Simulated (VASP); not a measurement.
```yaml
crystal:
  lattice:
    - [0.00000, 8.98830, 8.98830]
    - [8.98830, 0.00000, 8.98830]
    - [8.98830, 8.98830, 0.00000]
  atoms:
    - { symbol: Mg, position: [0.00000, 0.00000, 0.00000] }
    - { symbol: Mg, position: [0.00000, 0.00000, 0.33333] }
    - { symbol: Mg, position: [0.00000, 0.00000, 0.66667] }
    - { symbol: Mg, position: [0.00000, 0.33333, 0.00000] }
    - { symbol: Mg, position: [0.00000, 0.33333, 0.33333] }
    - { symbol: Mg, position: [0.00000, 0.33333, 0.66667] }
    - { symbol: Mg, position: [0.00000, 0.66667, 0.00000] }
    - { symbol: Mg, position: [0.00000, 0.66667, 0.33333] }
    - { symbol: Mg, position: [0.00000, 0.66667, 0.66667] }
    - { symbol: Mg, position: [0.33333, 0.00000, 0.00000] }
    - { symbol: Mg, position: [0.33333, 0.00000, 0.33333] }
    - { symbol: Mg, position: [0.33333, 0.00000, 0.66667] }
    - { symbol: Mg, position: [0.33333, 0.33333, 0.00000] }
    - { symbol: Mg, position: [0.33333, 0.33333, 0.33333] }
    - { symbol: Mg, position: [0.33333, 0.33333, 0.66667] }
    - { symbol: Mg, position: [0.33333, 0.66667, 0.00000] }
    - { symbol: Mg, position: [0.33333, 0.66667, 0.33333] }
    - { symbol: Mg, position: [0.33333, 0.66667, 0.66667] }
    - { symbol: Mg, position: [0.66667, 0.00000, 0.00000] }
    - { symbol: Mg, position: [0.66667, 0.00000, 0.33333] }
    - { symbol: Mg, position: [0.66667, 0.00000, 0.66667] }
    - { symbol: Mg, position: [0.66667, 0.33333, 0.00000] }
    - { symbol: Mg, position: [0.66667, 0.33333, 0.33333] }
    - { symbol: Mg, position: [0.66667, 0.33333, 0.66667] }
    - { symbol: Mg, position: [0.66667, 0.66667, 0.00000] }
    - { symbol: Mg, position: [0.66667, 0.66667, 0.33333] }
    - { symbol: Mg, position: [0.66667, 0.66667, 0.66667] }
    - { symbol: Se, position: [0.08333, 0.08333, 0.08333] }
    - { symbol: Se, position: [0.08333, 0.08333, 0.41667] }
    - { symbol: Se, position: [0.08333, 0.08333, 0.75000] }
    - { symbol: Se, position: [0.08333, 0.41667, 0.08333] }
    - { symbol: Se, position: [0.08333, 0.41667, 0.41667] }
    - { symbol: Se, position: [0.08333, 0.41667, 0.75000] }
    - { symbol: Se, position: [0.08333, 0.75000, 0.08333] }
    - { symbol: Se, position: [0.08333, 0.75000, 0.41667] }
    - { symbol: Se, position: [0.08333, 0.75000, 0.75000] }
    - { symbol: Se, position: [0.41667, 0.08333, 0.08333] }
    - { symbol: Se, position: [0.41667, 0.08333, 0.41667] }
    - { symbol: Se, position: [0.41667, 0.08333, 0.75000] }
    - { symbol: Se, position: [0.41667, 0.41667, 0.08333] }
    - { symbol: Se, position: [0.41667, 0.41667, 0.41667] }
    - { symbol: Se, position: [0.41667, 0.41667, 0.75000] }
    - { symbol: Se, position: [0.41667, 0.75000, 0.08333] }
    - { symbol: Se, position: [0.41667, 0.75000, 0.41667] }
    - { symbol: Se, position: [0.41667, 0.75000, 0.75000] }
    - { symbol: Se, position: [0.75000, 0.08333, 0.08333] }
    - { symbol: Se, position: [0.75000, 0.08333, 0.41667] }
    - { symbol: Se, position: [0.75000, 0.08333, 0.75000] }
    - { symbol: Se, position: [0.75000, 0.41667, 0.08333] }
    - { symbol: Se, position: [0.75000, 0.41667, 0.41667] }
    - { symbol: Se, position: [0.75000, 0.41667, 0.75000] }
    - { symbol: Se, position: [0.75000, 0.75000, 0.08333] }
    - { symbol: Se, position: [0.75000, 0.75000, 0.41667] }
    - { symbol: Se, position: [0.75000, 0.75000, 0.75000] }
```

Computed with PBE GGA, VASP's PBE PAW potentials (set 64) (plane waves; VASP 6.6.1). Settings: PREC = Normal, LREAL = Auto, 400 eV cut-off, 1×1×1 Γ-centred mesh, Gaussian smearing of 0.050 eV, potentials Mg Se.

The supercell is sampled at Γ alone, which is coarse: total energies, pressure and levels can be off, energies of defects by several tenths of an eV.

Predict the energy per atom (σ→0).

```yaml
energy per atom (σ→0): -3.702 eV/atom
```

The absolute energy has meaning only against runs of the same code, potentials and settings.

The cell is a supercell, built from a database entry that may be metastable or hypothetical.
